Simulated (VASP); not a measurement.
Consider the following.

```
AlP
1.0
    5.50557     0.00000     0.00000
    0.00000     3.89302     0.00000
    0.00000     0.00000    26.80426
Al P
6 6
Cartesian
  0.00000   0.00000  18.26841
  2.75278   1.94651  16.32189
  0.00000   0.00000  14.37539
  2.75278   1.94651  12.42887
  5.50557   0.00000  10.48237
  2.75278   1.94651   8.53584
  1.37639   0.00000  16.32189
  4.12918   1.94651  18.26841
  1.37639   0.00000  12.42887
  4.12918   1.94651  14.37539
  1.37639   0.00000   8.53584
  4.12918   1.94651  10.48237
```

Level of theory: PBE GGA, VASP's PBE PAW potentials (set 64) (plane waves; VASP 6.6.1). Numerical set-up: PREC = Normal, EDIFF = 1E-5, 400 eV cut-off, 4×5×1 Γ-centred mesh, Gaussian smearing of 0.050 eV, potentials Al P.

Problem. The ions are relaxed. What does this cell relax into?

Solution. 
```
AlP
1.0
    5.50557     0.00000     0.00000
    0.00000     3.89302     0.00000
    0.00000     0.00000    26.80426
Al P
6 6
Cartesian
  5.18924   0.00000  17.81586
  2.85809   1.94651  16.42306
  0.08745   0.00000  14.33767
  2.84023   1.94651  12.46658
  0.10531   0.00000  10.38120
  2.43646   1.94651   8.98839
  1.47705   0.00000  16.30124
  4.07902   1.94651  18.46204
  1.44946   0.00000  12.38878
  4.20224   1.94651  14.41548
  1.32623   0.00000   8.34221
  4.22983   1.94651  10.50302
```

Problem. How much energy does the relaxation gain?

Solution. The energy (σ→0) changes by -115.9 meV/atom, in 16 ionic steps.

The cell is a thin slab with vacuum, built from AlP (zinc blende): (110) face.
